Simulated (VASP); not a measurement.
# NaMgF3 (Pm-3m) in VASP: notebook

Runs on NaMgF3. Level: r2SCAN. Tasks: single point.

All numbers are computed with VASP 6.6.1; they aren't measurements. Logs are shortened: lines on timing, memory, paths and dates and some standing lists are left out, and cuts for length are marked.

## Step 1: The structure

The structure is cubic, space group Pm-3m (No. 221). The conventional cell has a = 3.930 Å, b = 3.930 Å, c = 3.930 Å, α = 90.00°, β = 90.00°, γ = 90.00°. Around F (site symmetry 4/mmm) lie 2 Mg at 1.97 Å. Around Na (site symmetry m-3m) lie 12 F at 2.78 Å. Mg (site symmetry m-3m) has 6 F at 1.97 Å as nearest neighbours.

The cell was built by a generator and needn't be a form met in nature.

## Step 2: Single point, r2SCAN

The input, POSCAR:

```
NaMgF3
1.0
    3.9300000000      0.0000000000      0.0000000000
    0.0000000000      3.9300000000      0.0000000000
    0.0000000000      0.0000000000      3.9300000000
F Na Mg
3 1 1
Direct
    0.5000000000      0.5000000000      0.0000000000
    0.5000000000      0.0000000000      0.5000000000
    0.0000000000      0.5000000000      0.5000000000
    0.0000000000      0.0000000000      0.0000000000
    0.5000000000      0.5000000000      0.5000000000
```

The input, INCAR.step1:

```
PREC     = Accurate       # precision mode
ENCUT    = 520            # plane-wave cutoff, eV
ISMEAR   = 0              # smearing method
SIGMA    = 0.01           # smearing width, eV
LREAL    = F              # projectors in reciprocal space
LASPH    = T              # aspherical terms in the spheres
NELM     = 100            # most SCF steps
NBANDS   = 23             # bands
GGA      = PE             # functional
ALGO     = Normal         # electronic algorithm
EDIFF    = 1E-4           # SCF threshold, eV
LWAVE    = T              # write WAVECAR
LCHARG   = F              # write CHGCAR
```

The input, INCAR.step2:

```
PREC     = Accurate       # precision mode
ENCUT    = 520            # plane-wave cutoff, eV
EDIFF    = 1E-7           # SCF threshold, eV
ISMEAR   = 0              # smearing method
SIGMA    = 0.01           # smearing width, eV
LREAL    = F              # projectors in reciprocal space
LASPH    = T              # aspherical terms in the spheres
NELM     = 100            # most SCF steps
ALGO     = Normal         # electronic algorithm
ISIF     = 2              # what is computed and relaxed
LWAVE    = F              # write WAVECAR
LCHARG   = F              # write CHGCAR
METAGGA  = R2SCAN         # meta-GGA
LMIXTAU  = T            
NBANDS   = 23             # bands
ISTART   = 1
```

The input, KPOINTS:

```
regular mesh
0
Gamma
  6 6 6
```

Potentials or basis: VASP PAW PBE potentials, release 64 (F, Na_pv, Mg).

On the command line:

```bash
$ cat potpaw_PBE.64/F/POTCAR potpaw_PBE.64/Na_pv/POTCAR potpaw_PBE.64/Mg/POTCAR > POTCAR
$ cp INCAR.step1 INCAR
$ mpirun -np 1 vasp_std > vasp.out
$ cp INCAR.step2 INCAR
$ mpirun -np 1 vasp_std > vasp.out
```

OUTCAR:

```text
PREC = Accurate
   ENCUT = 520
   EDIFF = 1E-7
   ISMEAR = 0
   LREAL = F
   LASPH = T
   NELM = 100
   ISIF = 2
   METAGGA = R2SCAN
   ISTART = 1

 ion  position               nearest neighbor table
   1  0.500  0.500  0.000-   5 1.97   5 1.97
   2  0.500  0.000  0.500-   5 1.97   5 1.97
   3  0.000  0.500  0.500-   5 1.97   5 1.97
   4  0.000  0.000  0.000-
   5  0.500  0.500  0.500-   1 1.97   2 1.97   3 1.97   1 1.97   2 1.97   3 1.97

  LATTYP: Found a simple cubic cell.
 ALAT       =     3.9300000000

  Lattice vectors:

 A1 = (   3.9300000000,   0.0000000000,   0.0000000000)
 A2 = (   0.0000000000,   3.9300000000,   0.0000000000)
 A3 = (   0.0000000000,   0.0000000000,   3.9300000000)

Analysis of symmetry for initial positions (statically):
=====================================================================
 Subroutine PRICEL returns:
 Original cell was already a primitive cell.

 Routine SETGRP: Setting up the symmetry group for a
 simple cubic supercell.

 Subroutine GETGRP returns: Found 48 space group operations
 (whereof 48 operations were pure point group operations)
 out of a pool of 48 trial point group operations.

The static configuration has the point symmetry O_h .

Analysis of symmetry for dynamics (positions and initial velocities):
=====================================================================
 Subroutine PRICEL returns:
 Original cell was already a primitive cell.

 Routine SETGRP: Setting up the symmetry group for a
 simple cubic supercell.

 Subroutine GETGRP returns: Found 48 space group operations
 (whereof 48 operations were pure point group operations)
 out of a pool of 48 trial point group operations.

The dynamic configuration has the point symmetry O_h .

 Subroutine INISYM returns: Found 48 space group operations
 (whereof 48 operations are pure point group operations),
 and found     1 'primitive' translations

----------------------------------------------------------------------------------------

                                     Primitive cell

  volume of cell :      60.6985

  direct lattice vectors                    reciprocal lattice vectors
     3.930000000  0.000000000  0.000000000     0.254452926  0.000000000  0.000000000
     0.000000000  3.930000000  0.000000000     0.000000000  0.254452926  0.000000000
     0.000000000  0.000000000  3.930000000     0.000000000  0.000000000  0.254452926

  length of vectors
     3.930000000  3.930000000  3.930000000     0.254452926  0.254452926  0.254452926

  position of ions in fractional coordinates (direct lattice)
     0.500000000  0.500000000  0.000000000
     0.500000000  0.000000000  0.500000000
     0.000000000  0.500000000  0.500000000
     0.000000000  0.000000000  0.000000000
     0.500000000  0.500000000  0.500000000

  ion indices of the primitive-cell ions
   primitive index   ion index
                 1           1
                 2           2
                 3           3
                 4           4
                 5           5

----------------------------------------------------------------------------------------

 KPOINTS: regular mesh

Automatic generation of k-mesh.
 Grid dimensions read from file:
 generate k-points for:    6    6    6

 Generating k-lattice:

  Cartesian coordinates                     Fractional coordinates (reciprocal lattice)
     0.042408821  0.000000000  0.000000000     0.166666667  0.000000000  0.000000000
     0.000000000  0.042408821  0.000000000     0.000000000  0.166666667  0.000000000
     0.000000000  0.000000000  0.042408821     0.000000000  0.000000000  0.166666667

  Length of vectors
     0.042408821  0.042408821  0.042408821

  Shift w.r.t. Gamma in fractional coordinates (k-lattice)
     0.000000000  0.000000000  0.000000000

 Subroutine IBZKPT returns following result:
 ===========================================

 Found     20 irreducible k-points:

 Following reciprocal coordinates:
            Coordinates               Weight
  0.000000  0.000000  0.000000      1.000000
  0.166667  0.000000  0.000000      6.000000
  0.333333  0.000000  0.000000      6.000000
  0.500000  0.000000  0.000000      3.000000
  0.166667  0.166667  0.000000     12.000000
  0.333333  0.166667  0.000000     24.000000
[... 12 lines left out ...]
  0.500000  0.500000  0.333333      6.000000
  0.500000  0.500000  0.500000      1.000000
   k-points           NKPTS =     20   k-points in BZ     NKDIM =     20   number of bands    NBANDS=     23
   number of dos      NEDOS =    301   number of ions     NIONS =      5
   total plane-waves  NPLWV =  27000
   dimension x,y,z NGX =    30 NGY =   30 NGZ =   30
   dimension x,y,z NGXF=    60 NGYF=   60 NGZF=   60
   ions per type =               3   1   1
   NGX,Y,Z   is equivalent  to a cutoff of  12.69, 12.69, 12.69 a.u.
   NGXF,Y,Z  is equivalent  to a cutoff of  25.38, 25.38, 25.38 a.u.
 SYSTEM =  unknown system
   PREC   = accura    normal or accurate (medium, high low for compatibility)
   ISTART =      1    job   : 0-new  1-cont  2-samecut
   ICHARG =      0    charge: 1-file 2-atom 10-const
   ISPIN  =      1    spin polarized calculation?
   LNONCOLLINEAR =      F non collinear calculations
   LSORBIT =      F    spin-orbit coupling
   LASPH  =      T    aspherical Exc in radial PAW
   ENCUT  =  520.0 eV  38.22 Ry    6.18 a.u.   7.31  7.31  7.31*2*pi/ulx,y,z
   NELM   =    100;   NELMIN=  2; NELMDL=  0     # of ELM steps
   EDIFF  = 0.1E-06   stopping-criterion for ELM
   LREAL  =      F    real-space projection
   EDIFFG = 0.1E-05   stopping-criterion for IOM
   NSW    =      0    number of steps for IOM
   IBRION =     -1    ionic relax: 0-MD 1-quasi-New 2-CG
   NFREE  =      0    steps in history (QN), initial steepest desc. (CG)
   ISIF   =      2    stress and relaxation
   ISYM   =      2    0-nonsym 1-usesym 2-fastsym
   POTIM  = 0.5000    time-step for ionic-motion
   TEBEG  =    0.0;   TEEND  =   0.0 temperature during run
   PSTRESS=    0.0 pullay stress
   NELECT =      30.0000    total number of electrons
   NUPDOWN=      -1.0000    fix difference up-down
   EMIN   =  10.00;   EMAX   =-10.00  energy-range for DOS
   EFERMI =   0.00;   METHOD = LEGACY
   ISMEAR =     0;   SIGMA  =   0.01  broadening in eV -4-tet -1-fermi 0-gaus
   EFERMI_NEDOS =   21; number of points for ismear=-14 and -15
   IALGO  =     38    algorithm
   IMIX   =      4    mixing-type and parameters
     AMIX     =   0.40;   BMIX     =  1.00
     AMIX_MAG =   1.60;   BMIX_MAG =  1.00
  volume/ion in A,a.u.               =      12.14        81.92
  Fermi-wavevector in a.u.,A,eV,Ry     =   1.294363  2.445991 22.794863  1.675375
  Thomas-Fermi vector in A             =   2.425950
   LORBIT       =      0    0 simple, 1 ext, 2 COOP (PROOUT), +10 PAW based schemes
   METAGGA = R2SCAN    functional components
   LHFCALC =     F    Hartree Fock is set to
   AEXX    =    0.0000 exact exchange contribution
   IVDW    =     0    specifies the selected vdW correction
   LEPSILON=     F    determine dielectric tensor
   LRPA    =     F    only Hartree local field effects (RPA)
 non-spin polarized calculation
 Gauss-broadening in eV      SIGMA  =   0.01
  energy-cutoff  :      520.00
  volume of cell :       60.70
 maximum number of plane-waves:      1659
 NGX is ok and might be reduce to    30
   NGX = 15   NGY = 15   NGZ = 15

 number of electron      29.9999989 magnetization

 Free energy of the ion-electron system (eV)
  ---------------------------------------------------
  ext. energy  EPLUGINS =         0.00000000
  ---------------------------------------------------
  free energy    TOTEN  =       -34.39631698 eV

  energy without entropy =      -34.39631698  energy(sigma->0) =      -34.39631698

 E-fermi :  -2.1084     XC(G=0):  -9.7368

 val. band max:       -2.1961342421   @ k =   0.5000   0.5000   0.5000
 cond. band min:       4.7190553552   @ k =   0.0000   0.0000   0.0000
 fundamental gap:      6.9151895972
 Fermi energy:        -2.1084368342

 k-point     1 :       0.0000    0.0000    0.0000
  band No.  band energies     occupation
      1     -23.6351      2.00000
      2     -22.9847      2.00000
      3     -22.9847      2.00000
      4     -22.9847      2.00000
      5     -22.8771      2.00000
      6     -22.8771      2.00000
[... 15 lines left out ...]
     22      14.5364      0.00000
     23      15.1343      0.00000

 k-point     2 :       0.1667    0.0000    0.0000
  band No.  band energies     occupation
      1     -23.6030      2.00000
      2     -23.0150      2.00000
      3     -22.9843      2.00000
      4     -22.9843      2.00000
      5     -22.8754      2.00000
      6     -22.8698      2.00000
[... 15 lines left out ...]
     22      15.3656      0.00000
     23      15.3656      0.00000

 k-point     3 :       0.3333    0.0000    0.0000
  band No.  band energies     occupation
      1     -23.5323      2.00000
      2     -23.0654      2.00000
      3     -22.9836      2.00000
      4     -22.9836      2.00000
      5     -22.8710      2.00000
      6     -22.8703      2.00000
[... 15 lines left out ...]
     22      15.6257      0.00000
     23      15.6257      0.00000

 k-point     4 :       0.5000    0.0000    0.0000
  band No.  band energies     occupation
      1     -23.4931      2.00000
      2     -23.0901      2.00000
      3     -22.9833      2.00000
      4     -22.9833      2.00000
      5     -22.8760      2.00000
      6     -22.8694      2.00000
[... 15 lines left out ...]
     22      15.7175      0.00000
     23      15.7175      0.00000

 k-point     5 :       0.1667    0.1667    0.0000
  band No.  band energies     occupation
      1     -23.5694      2.00000
      2     -23.0488      2.00000
      3     -22.9840      2.00000
      4     -22.9706      2.00000
      5     -22.8806      2.00000
      6     -22.8655      2.00000
[... 15 lines left out ...]
     22      15.4308      0.00000
     23      15.5904      0.00000

 k-point     6 :       0.3333    0.1667    0.0000
  band No.  band energies     occupation
      1     -23.4934      2.00000
      2     -23.1049      2.00000
      3     -22.9833      2.00000
      4     -22.9490      2.00000
      5     -22.8978      2.00000
      6     -22.8647      2.00000
[... 15 lines left out ...]
     22      15.6986      0.00000
     23      15.8093      0.00000

 k-point     7 :       0.5000    0.1667    0.0000
  band No.  band energies     occupation
      1     -23.4486      2.00000
      2     -23.1353      2.00000
      3     -22.9829      2.00000
      4     -22.9361      2.00000
      5     -22.9082      2.00000
      6     -22.8697      2.00000
[... 249 lines left out ...]
     22      14.7241      0.00000
     23      15.7111      0.00000

 k-point    17 :       0.3333    0.3333    0.3333
  band No.  band energies     occupation
      1     -23.2866      2.00000
      2     -23.0817      2.00000
      3     -23.0817      2.00000
      4     -22.9292      2.00000
      5     -22.9292      2.00000
      6     -22.9154      2.00000
[... 15 lines left out ...]
     22      13.9779      0.00000
     23      15.7637      0.00000

 k-point    18 :       0.5000    0.3333    0.3333
  band No.  band energies     occupation
      1     -23.2136      2.00000
      2     -23.1433      2.00000
      3     -23.0181      2.00000
      4     -22.9905      2.00000
      5     -22.9259      2.00000
      6     -22.9174      2.00000
[... 15 lines left out ...]
     22      13.9873      0.00000
     23      15.4276      0.00000

 k-point    19 :       0.5000    0.5000    0.3333
  band No.  band energies     occupation
      1     -23.1247      2.00000
      2     -23.1247      2.00000
      3     -23.0812      2.00000
      4     -22.9902      2.00000
      5     -22.9366      2.00000
      6     -22.9366      2.00000
[... 15 lines left out ...]
     22      13.1997      0.00000
     23      15.2129      0.00000

 k-point    20 :       0.5000    0.5000    0.5000
  band No.  band energies     occupation
      1     -23.0668      2.00000
      2     -23.0668      2.00000
      3     -23.0668      2.00000
      4     -22.9930      2.00000
      5     -22.9930      2.00000
      6     -22.9930      2.00000
[... 15 lines left out ...]
     22      12.0422      0.00000
     23      15.0453      0.00000

------------------------ aborting loop because EDIFF is reached ----------------------------------------

  FORCE on cell =-STRESS in cart. coord.  units (eV):
  Direction    XX          YY          ZZ          XY          YZ          ZX
  --------------------------------------------------------------------------------------
  -------------------------------------------------------------------------------------
  Total       -1.2383335     -1.2383335     -1.2383335     -0.0000000     -0.0000000     -0.0000000
  in kB      -32.6866595    -32.6866595    -32.6866595     -0.0000000     -0.0000000     -0.0000000
  external PRESSURE =     -32.6866595 kB  Pullay stress =       0.0000000 kB

 VOLUME and BASIS-vectors are now :
 -----------------------------------------------------------------------------
  energy-cutoff  :      520.00
  volume of cell :       60.70
      direct lattice vectors                 reciprocal lattice vectors
     3.930000000  0.000000000  0.000000000     0.254452926  0.000000000  0.000000000
     0.000000000  3.930000000  0.000000000     0.000000000  0.254452926  0.000000000
     0.000000000  0.000000000  3.930000000     0.000000000  0.000000000  0.254452926

 POSITION                                       TOTAL-FORCE (eV/Angst)
 -----------------------------------------------------------------------------------
      1.96500      1.96500      0.00000         0.000000      0.000000      0.000000
      1.96500      0.00000      1.96500         0.000000      0.000000      0.000000
      0.00000      1.96500      1.96500         0.000000      0.000000      0.000000
      0.00000      0.00000      0.00000         0.000000      0.000000      0.000000
      1.96500      1.96500      1.96500         0.000000      0.000000      0.000000
 -----------------------------------------------------------------------------------
    total drift:                                0.000000      0.000000     -0.000000

  FREE ENERGIE OF THE ION-ELECTRON SYSTEM (eV)
  ---------------------------------------------------
  free  energy   TOTEN  =       -34.3963169830 eV

  energy  without entropy=      -34.3963169830  energy(sigma->0) =      -34.39631698
```

Wall time 95 s (1 thread of AMD EPYC 7R13 (Zen 3), shared host); peak memory 0.15 GiB.

What came out:

| Item | Value |
| --- | --- |
| Free energy | -34.3963 eV |
| Pressure | -3.3 GPa |
| Band gap on the k mesh | 6.92 eV, indirect (least direct gap 7.36 eV) |

Caveat: the PAW data sets were made with another functional, which shifts forces and pressure a little. r2SCAN opens gaps a little over a GGA but as a rule still falls short of measured ones.

## Step 3: Single point, r2SCAN

This run uses another cell than the first one, of 11.95 Å³/atom, 0.984 times its volume.

POSCAR: that of step 2 with these lines changed.

```diff
@@ -4,3 +4,3 @@
     0.0000000000      3.9300000000      0.0000000000
-    0.0000000000      0.0000000000      3.9300000000
+    0.0000000000      0.0000000000      3.8689823826
 F Na Mg
```

The input, INCAR.step1:

```
PREC     = Accurate       # precision mode
ENCUT    = 520            # plane-wave cutoff, eV
ISMEAR   = 0              # smearing method
SIGMA    = 0.01           # smearing width, eV
LREAL    = False          # projectors in reciprocal space
LASPH    = True           # aspherical terms in the spheres
NELM     = 100            # most SCF steps
NBANDS   = 23             # bands
GGA      = PE             # functional
ALGO     = Normal         # electronic algorithm
EDIFF    = 1E-4           # SCF threshold, eV
LWAVE    = True           # write WAVECAR
LCHARG   = False          # write CHGCAR
```

The input, INCAR.step2:

```
PREC     = Accurate       # precision mode
ENCUT    = 520            # plane-wave cutoff, eV
EDIFF    = 1E-6           # SCF threshold, eV
ISMEAR   = 0              # smearing method
SIGMA    = 0.01           # smearing width, eV
LREAL    = False          # projectors in reciprocal space
LASPH    = True           # aspherical terms in the spheres
NELM     = 100            # most SCF steps
ALGO     = Normal         # electronic algorithm
ISIF     = 2              # what is computed and relaxed
LWAVE    = False          # write WAVECAR
LCHARG   = True           # write CHGCAR
METAGGA  = R2SCAN         # meta-GGA
LMIXTAU  = True         
LELF     = True           # ELF
LVHAR    = True         
NBANDS   = 23             # bands
ISTART   = 1
```

The input, KPOINTS:

```
Automatic mesh
0
Gamma
  6 6 6
```

Potentials or basis: VASP PAW PBE potentials, release 64 (F, Na_pv, Mg).

On the command line:

```bash
$ cat potpaw_PBE.64/F/POTCAR potpaw_PBE.64/Na_pv/POTCAR potpaw_PBE.64/Mg/POTCAR > POTCAR
$ cp INCAR.step1 INCAR
$ mpirun -np 1 vasp_std > vasp.out
$ cp INCAR.step2 INCAR
$ mpirun -np 1 vasp_std > vasp.out
```

Wall time 2.7 min (1 thread of AMD EPYC 7R13 (Zen 3), shared host); peak memory 0.17 GiB.

Results (log left out):

| Quantity | Value |
| --- | --- |
| Free energy | -34.4064 eV |
| Pressure | -2.1 GPa |
| Band gap on the k mesh | 6.99 eV, indirect (least direct gap 7.44 eV) |

Stress tensor (GPa, compression positive):
```
-2.75  0.00  0.00
 0.00 -2.75  0.00
 0.00  0.00 -0.76
```

Levels at points of the mesh, in eV from the valence-band top:
```tsv
k point	band 12	band 13	band 14	band 15	band 16	band 17	band 18	band 19
(0.00, 0.00, 0.00)	-0.66	-0.46	-0.45	-0.45	6.99	14.34	14.37	14.93
(0.50, 0.00, 0.00)	-1.04	-0.89	-0.54	-0.54	9.98	10.42	15.90	16.08
(0.50, 0.50, 0.00)	-1.18	-1.04	-1.04	-0.03	11.70	12.21	12.21	14.41
(0.00, 0.00, 0.50)	-1.12	-0.88	-0.54	-0.54	10.09	10.42	16.00	16.15
(0.50, 0.00, 0.50)	-1.21	-1.12	-1.06	-0.01	11.77	12.23	12.30	14.43
(0.50, 0.50, 0.50)	-1.17	-0.02	0.00	0.00	11.58	14.03	14.03	14.09
```

Caveat: the PAW data sets were made with another functional, which shifts forces and pressure a little.
